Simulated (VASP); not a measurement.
# TeBr4 (Pm-3m) in VASP: single point with PBE

Aim: the single point of TeBr4 with PBE.

Program: VASP 6.6.1. These are calculated values, not measurements. Logs are shortened: lines on timing, memory, paths and dates and some standing lists are left out, and cuts for length are marked.

### 1 The cell of the first run

The structure is cubic, space group Pm-3m (No. 221). Conventional cell: a = 6.131 Å, b = 6.131 Å, c = 6.131 Å, α = 90.00°, β = 90.00°, γ = 90.00°. Within 5.7 Å of Te (site symmetry m-3m) lie 20 Br at 4.34 to 5.31 Å. Within 4.0 Å of Br (site symmetry 4/mmm) lie 2 Br at 3.07 Å. Br (site symmetry m-3m) has 6 Br at 3.07 Å within 4.0 Å.

The cell was generated, and may not be a known phase.

### 2 Single point, PBE

INCAR reads:

```
  ALGO = Normal
  EDIFF = 1E-6
  ENCUT = 500
  GGA = PE
  GGA_COMPAT = False
  ISIF = 2
  ISMEAR = 0
  LASPH = True
  LCHARG = False
  LREAL = False
  LWAVE = False
  NBANDS = 25
  NELM = 120
  PREC = Accurate
  SIGMA = 0.1
```

KPOINTS reads:

```
k-points
0
Gamma
  4 4 4
```

POSCAR reads:

```
TeBr4
1.0
    6.1306546000      0.0000000000      0.0000000000
    0.0000000000      6.1306546000      0.0000000000
    0.0000000000      0.0000000000      6.1306546000
Te Br
1 4
Direct
    0.0000000000      0.0000000000      0.0000000000
    0.0000000000      0.5000000000      0.5000000000
    0.5000000000      0.0000000000      0.5000000000
    0.5000000000      0.5000000000      0.0000000000
    0.5000000000      0.5000000000      0.5000000000
```

Potentials or basis: VASP PAW PBE potentials, release 64 (Te, Br).

Launch:

```sh
$ cat potpaw_PBE.64/Te/POTCAR potpaw_PBE.64/Br/POTCAR > POTCAR
$ mpirun -np 1 vasp_std > vasp.out
```

OUTCAR:

```text
EDIFF = 1E-6
   ENCUT = 500
   GGA = PE
   ISIF = 2
   ISMEAR = 0
   LASPH = True
   LREAL = False
   NELM = 120
   PREC = Accurate

 ion  position               nearest neighbor table
   1  0.000  0.000  0.000-
   2  0.000  0.500  0.500-
   3  0.500  0.000  0.500-
   4  0.500  0.500  0.000-
   5  0.500  0.500  0.500-

  LATTYP: Found a simple cubic cell.
 ALAT       =     6.1306546000

  Lattice vectors:

 A1 = (   6.1306546000,   0.0000000000,   0.0000000000)
 A2 = (   0.0000000000,   6.1306546000,   0.0000000000)
 A3 = (   0.0000000000,   0.0000000000,   6.1306546000)

Analysis of symmetry for initial positions (statically):
=====================================================================
 Subroutine PRICEL returns:
 Original cell was already a primitive cell.

 Routine SETGRP: Setting up the symmetry group for a
 simple cubic supercell.

 Subroutine GETGRP returns: Found 48 space group operations
 (whereof 48 operations were pure point group operations)
 out of a pool of 48 trial point group operations.

The static configuration has the point symmetry O_h .

Analysis of symmetry for dynamics (positions and initial velocities):
=====================================================================
 Subroutine PRICEL returns:
 Original cell was already a primitive cell.

 Routine SETGRP: Setting up the symmetry group for a
 simple cubic supercell.

 Subroutine GETGRP returns: Found 48 space group operations
 (whereof 48 operations were pure point group operations)
 out of a pool of 48 trial point group operations.

The dynamic configuration has the point symmetry O_h .

 Subroutine INISYM returns: Found 48 space group operations
 (whereof 48 operations are pure point group operations),
 and found     1 'primitive' translations

----------------------------------------------------------------------------------------

                                     Primitive cell

  volume of cell :     230.4202

  direct lattice vectors                    reciprocal lattice vectors
     6.130654600  0.000000000  0.000000000     0.163114719  0.000000000  0.000000000
     0.000000000  6.130654600  0.000000000     0.000000000  0.163114719  0.000000000
     0.000000000  0.000000000  6.130654600     0.000000000  0.000000000  0.163114719

  length of vectors
     6.130654600  6.130654600  6.130654600     0.163114719  0.163114719  0.163114719

  position of ions in fractional coordinates (direct lattice)
     0.000000000  0.000000000  0.000000000
     0.000000000  0.500000000  0.500000000
     0.500000000  0.000000000  0.500000000
     0.500000000  0.500000000  0.000000000
     0.500000000  0.500000000  0.500000000

  ion indices of the primitive-cell ions
   primitive index   ion index
                 1           1
                 2           2
                 3           3
                 4           4
                 5           5

----------------------------------------------------------------------------------------

 KPOINTS: k-points

Automatic generation of k-mesh.
 Grid dimensions read from file:
 generate k-points for:    4    4    4

 Generating k-lattice:

  Cartesian coordinates                     Fractional coordinates (reciprocal lattice)
     0.040778680  0.000000000  0.000000000     0.250000000  0.000000000  0.000000000
     0.000000000  0.040778680  0.000000000     0.000000000  0.250000000  0.000000000
     0.000000000  0.000000000  0.040778680     0.000000000  0.000000000  0.250000000

  Length of vectors
     0.040778680  0.040778680  0.040778680

  Shift w.r.t. Gamma in fractional coordinates (k-lattice)
     0.000000000  0.000000000  0.000000000

 Subroutine IBZKPT returns following result:
 ===========================================

 Found     10 irreducible k-points:

 Following reciprocal coordinates:
            Coordinates               Weight
  0.000000  0.000000  0.000000      1.000000
  0.250000  0.000000  0.000000      6.000000
  0.500000  0.000000  0.000000      3.000000
  0.250000  0.250000  0.000000     12.000000
  0.500000  0.250000  0.000000     12.000000
  0.500000  0.500000  0.000000      3.000000
  0.250000  0.250000  0.250000      8.000000
  0.500000  0.250000  0.250000     12.000000
  0.500000  0.500000  0.250000      6.000000
  0.500000  0.500000  0.500000      1.000000
   k-points           NKPTS =     10   k-points in BZ     NKDIM =     10   number of bands    NBANDS=     25
   number of dos      NEDOS =    301   number of ions     NIONS =      5
   total plane-waves  NPLWV = 110592
   dimension x,y,z NGX =    48 NGY =   48 NGZ =   48
   dimension x,y,z NGXF=    96 NGYF=   96 NGZF=   96
   ions per type =               1   4
   NGX,Y,Z   is equivalent  to a cutoff of  13.02, 13.02, 13.02 a.u.
   NGXF,Y,Z  is equivalent  to a cutoff of  26.03, 26.03, 26.03 a.u.
 SYSTEM =  unknown system
   PREC   = accura    normal or accurate (medium, high low for compatibility)
   ISTART =      0    job   : 0-new  1-cont  2-samecut
   ICHARG =      2    charge: 1-file 2-atom 10-const
   ISPIN  =      1    spin polarized calculation?
   LNONCOLLINEAR =      F non collinear calculations
   LSORBIT =      F    spin-orbit coupling
   LASPH  =      T    aspherical Exc in radial PAW
   ENCUT  =  500.0 eV  36.75 Ry    6.06 a.u.  11.18 11.18 11.18*2*pi/ulx,y,z
   NELM   =    120;   NELMIN=  2; NELMDL= -5     # of ELM steps
   EDIFF  = 0.1E-05   stopping-criterion for ELM
   LREAL  =      F    real-space projection
   EDIFFG = 0.1E-04   stopping-criterion for IOM
   NSW    =      0    number of steps for IOM
   IBRION =     -1    ionic relax: 0-MD 1-quasi-New 2-CG
   NFREE  =      0    steps in history (QN), initial steepest desc. (CG)
   ISIF   =      2    stress and relaxation
   ISYM   =      2    0-nonsym 1-usesym 2-fastsym
   POTIM  = 0.5000    time-step for ionic-motion
   TEBEG  =    0.0;   TEEND  =   0.0 temperature during run
   PSTRESS=    0.0 pullay stress
   NELECT =      34.0000    total number of electrons
   NUPDOWN=      -1.0000    fix difference up-down
   EMIN   =  10.00;   EMAX   =-10.00  energy-range for DOS
   EFERMI =   0.00;   METHOD = LEGACY
   ISMEAR =     0;   SIGMA  =   0.10  broadening in eV -4-tet -1-fermi 0-gaus
   EFERMI_NEDOS =   21; number of points for ismear=-14 and -15
   IALGO  =     38    algorithm
   IMIX   =      4    mixing-type and parameters
     AMIX     =   0.40;   BMIX     =  1.00
     AMIX_MAG =   1.60;   BMIX_MAG =  1.00
  volume/ion in A,a.u.               =      46.08       310.99
  Fermi-wavevector in a.u.,A,eV,Ry     =   0.865089  1.634782 10.182322  0.748380
  Thomas-Fermi vector in A             =   1.983282
   LORBIT       =      0    0 simple, 1 ext, 2 COOP (PROOUT), +10 PAW based schemes
   GGA     = PE    functional components
   LHFCALC =     F    Hartree Fock is set to
   AEXX    =    0.0000 exact exchange contribution
   IVDW    =     0    specifies the selected vdW correction
   LEPSILON=     F    determine dielectric tensor
   LRPA    =     F    only Hartree local field effects (RPA)
 non-spin polarized calculation
 Gauss-broadening in eV      SIGMA  =   0.10
  energy-cutoff  :      500.00
  volume of cell :      230.42
 maximum number of plane-waves:      5904
 NGX is ok and might be reduce to    48
   NGX = 23   NGY = 23   NGZ = 23

 number of electron      34.0000008 magnetization

 Free energy of the ion-electron system (eV)
  ---------------------------------------------------
  ext. energy  EPLUGINS =         0.00000000
  ---------------------------------------------------
  free energy    TOTEN  =        -5.65066303 eV

  energy without entropy =       -5.51052711  energy(sigma->0) =       -5.58059507

 E-fermi :  -1.2326     XC(G=0):  -6.9660

 val. band max:       -1.2352327881   @ k =   0.5000   0.2500   0.2500
 cond. band min:      -1.2198081935   @ k =   0.5000   0.2500   0.0000
 fundamental gap:      0.0154245947
 Fermi energy:        -1.2326293563

 k-point     1 :       0.0000    0.0000    0.0000
  band No.  band energies     occupation
      1     -16.2303      2.00000
      2     -14.5317      2.00000
      3     -14.5317      2.00000
      4     -14.2366      2.00000
      5     -10.8915      2.00000
      6      -5.1390      2.00000
[... 17 lines left out ...]
     24       5.7701      0.00000
     25       5.7701      0.00000

 k-point     2 :       0.2500    0.0000    0.0000
  band No.  band energies     occupation
      1     -16.1896      2.00000
      2     -14.5653      2.00000
      3     -14.5314      2.00000
      4     -14.2852      2.00000
      5     -10.8947      2.00000
      6      -5.1131      2.00000
[... 17 lines left out ...]
     24       5.9683      0.00000
     25       6.2926      0.00000

 k-point     3 :       0.5000    0.0000    0.0000
  band No.  band energies     occupation
      1     -16.1456      2.00000
      2     -14.6131      2.00000
      3     -14.5310      2.00000
      4     -14.3218      2.00000
      5     -10.8977      2.00000
      6      -5.0861      2.00000
[... 17 lines left out ...]
     24       6.3389      0.00000
     25       7.0234      0.00000

 k-point     4 :       0.2500    0.2500    0.0000
  band No.  band energies     occupation
      1     -16.1472      2.00000
      2     -14.5719      2.00000
      3     -14.5534      2.00000
      4     -14.3402      2.00000
      5     -10.8962      2.00000
      6      -5.0885      2.00000
[... 17 lines left out ...]
     24       6.3254      0.00000
     25       6.5958      0.00000
[... 85 lines left out ...]
 k-point     8 :       0.5000    0.2500    0.2500
  band No.  band energies     occupation
      1     -16.0540      2.00000
      2     -14.6112      2.00000
      3     -14.5708      2.00000
      4     -14.4582      2.00000
      5     -10.8959      2.00000
      6      -4.5568      2.00000
[... 17 lines left out ...]
     24       6.9228      0.00000
     25       6.9460      0.00000

 k-point     9 :       0.5000    0.5000    0.2500
  band No.  band energies     occupation
      1     -16.0019      2.00000
      2     -14.6104      2.00000
      3     -14.6104      2.00000
      4     -14.5119      2.00000
      5     -10.8941      2.00000
      6      -4.5170      2.00000
[... 17 lines left out ...]
     24       6.5845      0.00000
     25       7.5291      0.00000

 k-point    10 :       0.5000    0.5000    0.5000
  band No.  band energies     occupation
      1     -15.9457      2.00000
      2     -14.6097      2.00000
      3     -14.6097      2.00000
      4     -14.6097      2.00000
      5     -10.8905      2.00000
      6      -3.4603      2.00000
[... 17 lines left out ...]
     24       6.3040      0.00000
     25       8.2833      0.00000

------------------------ aborting loop because EDIFF is reached ----------------------------------------

  FORCE on cell =-STRESS in cart. coord.  units (eV):
  Direction    XX          YY          ZZ          XY          YZ          ZX
  --------------------------------------------------------------------------------------
  -------------------------------------------------------------------------------------
  Total       -4.2360547     -4.2360547     -4.2360547      0.0000000     -0.0000000      0.0000000
  in kB      -29.4544958    -29.4544958    -29.4544958      0.0000000     -0.0000000      0.0000000
  external PRESSURE =     -29.4544958 kB  Pullay stress =       0.0000000 kB

 VOLUME and BASIS-vectors are now :
 -----------------------------------------------------------------------------
  energy-cutoff  :      500.00
  volume of cell :      230.42
      direct lattice vectors                 reciprocal lattice vectors
     6.130654600  0.000000000  0.000000000     0.163114719  0.000000000  0.000000000
     0.000000000  6.130654600  0.000000000     0.000000000  0.163114719  0.000000000
     0.000000000  0.000000000  6.130654600     0.000000000  0.000000000  0.163114719

 POSITION                                       TOTAL-FORCE (eV/Angst)
 -----------------------------------------------------------------------------------
      0.00000      0.00000      0.00000         0.000000      0.000000      0.000000
      0.00000      3.06533      3.06533         0.000000      0.000000      0.000000
      3.06533      0.00000      3.06533         0.000000      0.000000      0.000000
      3.06533      3.06533      0.00000         0.000000      0.000000      0.000000
      3.06533      3.06533      3.06533         0.000000      0.000000      0.000000
 -----------------------------------------------------------------------------------
    total drift:                                0.000000     -0.000000     -0.000000

  FREE ENERGIE OF THE ION-ELECTRON SYSTEM (eV)
  ---------------------------------------------------
  free  energy   TOTEN  =        -5.6506630292 eV

  energy  without entropy=       -5.5105271069  energy(sigma->0) =       -5.58059507
```

Wall time 75 s (1 thread of Intel Xeon 8481C, shared host); peak memory 0.33 GiB.

Results:

```yaml
Free_energy: -5.6507 eV
Pressure: -2.9 GPa
Band_gap_on_the_k_mesh: zero (bands 17 and 18 overlap by 0.17 eV)
```

Caveat: spin-orbit coupling is left out, which moves the levels of the heavy elements.
